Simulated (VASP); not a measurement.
Calculation: PBE GGA, VASP's PBE PAW potentials (set 64) (plane waves; VASP 6.6.1).

A VASP calculation is set up with these files.

**POSCAR**
```
CdTe
1
    0.0000000000     3.1937450731     3.1937450731
    3.1937450731     0.0000000000     3.1937450731
    3.1937450731     3.1937450731     0.0000000000
Cd Te
1 1
Direct
  0.0000000000   0.0000000000   0.0000000000
  0.2500000000   0.2500000000   0.2500000000
```

File KPOINTS:
```
Automatic mesh
0
Gamma
7 7 7
0 0 0
```

**INCAR**
```
ALGO = Normal
EDIFF = 1E-6
EDIFFG = -0.02
ENCUT = 500
GGA = PE
IBRION = 2
ISIF = 3
ISMEAR = 0
LASPH = .TRUE.
LCHARG = .FALSE.
LMAXMIX = 4
LREAL = .FALSE.
LWAVE = .FALSE.
NELM = 100
NSW = 40
PREC = Accurate
PSTRESS = 50
SIGMA = 0.05
SYSTEM = CdTe
```

POTCAR, in this order: Cd Te (PBE.64 set). Program: vasp_std.

Output

File OUTCAR:
```
 ion  position               nearest neighbor table
   1  0.000  0.000  0.000-   2 2.77   2 2.77   2 2.77   2 2.77
   2  0.250  0.250  0.250-   1 2.77   1 2.77   1 2.77   1 2.77
  LATTYP: Found a face centered cubic cell.
 ALAT       =     6.3874901462
 Subroutine PRICEL returns:
 Original cell was already a primitive cell.
 Subroutine GETGRP returns: Found 24 space group operations
The static configuration has the point symmetry T_d .
The dynamic configuration has the point symmetry T_d .
 Subroutine INISYM returns: Found 24 space group operations
 Subroutine IBZKPT returns following result:
 Found     20 irreducible k-points:

 Following reciprocal coordinates:
            Coordinates               Weight
  0.000000  0.000000  0.000000      1.000000
  0.142857  0.000000  0.000000      8.000000
  0.285714  0.000000  0.000000      8.000000
  0.428571  0.000000  0.000000      8.000000
  0.142857  0.142857  0.000000      6.000000
  0.285714  0.142857  0.000000     24.000000
  0.428571  0.142857  0.000000     24.000000
 -0.428571  0.142857  0.000000     24.000000
 -0.285714  0.142857  0.000000     24.000000
 -0.142857  0.142857  0.000000     12.000000
  0.285714  0.285714  0.000000      6.000000
  0.428571  0.285714  0.000000     24.000000
 -0.428571  0.285714  0.000000     24.000000
 -0.285714  0.285714  0.000000     12.000000
  0.428571  0.428571  0.000000      6.000000
 -0.428571  0.428571  0.000000     12.000000
  0.428571  0.285714  0.142857     24.000000
 -0.428571  0.285714  0.142857     48.000000
 -0.428571  0.428571  0.142857     24.000000
 -0.285714  0.428571  0.142857     24.000000
   k-points           NKPTS =     20   k-points in BZ     NKDIM =     20   number of bands    NBANDS=     13
   number of dos      NEDOS =    301   number of ions     NIONS =      2
   total plane-waves  NPLWV =  46656
   dimension x,y,z NGX =    36 NGY =   36 NGZ =   36
   dimension x,y,z NGXF=    72 NGYF=   72 NGZF=   72
   ions per type =               1   1
   PREC   = accura    normal or accurate (medium, high low for compatibility)
   ISTART =      0    job   : 0-new  1-cont  2-samecut
   ICHARG =      2    charge: 1-file 2-atom 10-const
   ISPIN  =      1    spin polarized calculation?
   LNONCOLLINEAR =      F non collinear calculations
   LSORBIT =      F    spin-orbit coupling
   INIWAV =      1    electr: 0-lowe 1-rand  2-diag
   ENCUT  =  500.0 eV  36.75 Ry    6.06 a.u.   8.23  8.23  8.23*2*pi/ulx,y,z
   NELM   =    100;   NELMIN=  2; NELMDL= -5     # of ELM steps
   EDIFF  = 0.1E-05   stopping-criterion for ELM
   LREAL  =      F    real-space projection
   NLSPLINE    = F    spline interpolate recip. space projectors
   LMAXMIX     =    4 max onsite mixed and CHGCAR
   VOSKOWN=      0    Vosko Wilk Nusair interpolation
   EDIFFG = -.2E-01   stopping-criterion for IOM
   NSW    =     40    number of steps for IOM
   NBLOCK =      1;   KBLOCK =     40    inner block; outer block
   IBRION =      2    ionic relax: 0-MD 1-quasi-New 2-CG
   NFREE  =      1    steps in history (QN), initial steepest desc. (CG)
   ISIF   =      3    stress and relaxation
   ISYM   =      2    0-nonsym 1-usesym 2-fastsym
   TEIN   =    0.0    initial temperature
   TEBEG  =    0.0;   TEEND  =   0.0 temperature during run
   SMASS  =  -3.00    Nose mass-parameter (am)
   PSTRESS=   50.0 pullay stress
   NELECT =      18.0000    total number of electrons
   EFERMI =   0.00;   METHOD = LEGACY
   ISMEAR =     0;   SIGMA  =   0.05  broadening in eV -4-tet -1-fermi 0-gaus
   IALGO  =     38    algorithm
   LDIAG  =      T    sub-space diagonalisation (order eigenvalues)
   IMIX   =      4    mixing-type and parameters
     AMIX     =   0.40;   BMIX     =  1.00
     AMIX_MAG =   1.60;   BMIX_MAG =  1.00
...
```

**OSZICAR**
```
       N       E                     dE             d eps       ncg     rms          rms(c)
DAV:   1     0.103346902392E+03    0.10335E+03   -0.83746E+03   520   0.117E+03
DAV:   2    -0.871494139165E+00   -0.10422E+03   -0.10011E+03   600   0.277E+02
DAV:   3    -0.489543088817E+01   -0.40239E+01   -0.40178E+01   620   0.574E+01
DAV:   4    -0.493274004728E+01   -0.37309E-01   -0.37306E-01   726   0.501E+00
DAV:   5    -0.493296847806E+01   -0.22843E-03   -0.22843E-03   590   0.304E-01    0.641E+00
DAV:   6    -0.471974531477E+01    0.21322E+00   -0.45775E-01   575   0.937E+00    0.507E+00
DAV:   7    -0.470396286778E+01    0.15782E-01   -0.12940E-01   595   0.272E+00    0.185E+00
DAV:   8    -0.470459074500E+01   -0.62788E-03   -0.12028E-02   525   0.155E+00    0.547E-01
DAV:   9    -0.470489293573E+01   -0.30219E-03   -0.98007E-04   603   0.382E-01    0.139E-01
DAV:  10    -0.470495897473E+01   -0.66039E-04   -0.13217E-04   550   0.116E-01    0.559E-02
DAV:  11    -0.470499786471E+01   -0.38890E-04   -0.74701E-05   538   0.709E-02    0.311E-02
DAV:  12    -0.470499672271E+01    0.11420E-05   -0.32964E-06   630   0.208E-02    0.176E-02
DAV:  13    -0.470499660037E+01    0.12234E-06   -0.30151E-06   535   0.108E-02
   1 F= -.26717495E+01 E0= -.26717495E+01  d E =-.267175E+01
```

OUTCAR:
```
------------------------ aborting loop because EDIFF is reached ----------------------------------------
  FORCE on cell =-STRESS in cart. coord.  units (eV):
  Direction    XX          YY          ZZ          XY          YZ          ZX
  --------------------------------------------------------------------------------------
  Total        2.0257242      2.0257242      2.0257242     -0.0000000     -0.0000000      0.0000000
  in kB       49.8150036     49.8150036     49.8150036     -0.0000000     -0.0000000      0.0000000
  external PRESSURE =      -0.1849964 kB  Pullay stress =      50.0000000 kB
  volume of cell :       65.15
      direct lattice vectors                 reciprocal lattice vectors
     0.000000000  3.193745073  3.193745073    -0.156556015  0.156556015  0.156556015
     3.193745073  0.000000000  3.193745073     0.156556015 -0.156556015  0.156556015
     3.193745073  3.193745073  0.000000000     0.156556015  0.156556015 -0.156556015
  FREE ENERGIE OF THE ION-ELECTRON SYSTEM (eV)
  ---------------------------------------------------
  free  energy   TOTEN  =        -4.7049966004 eV

  energy  without entropy=       -4.7049966004  energy(sigma->0) =       -4.70499660
  enthalpy is  TOTEN    =        -2.6717495070 eV   P V=        2.0332470933

 reached required accuracy - stopping structural energy minimisation
```
(Selected blocks of OUTCAR.)

The compound is CdTe in the zinc blende structure. It was relaxed first under an external pressure of 5 GPa.
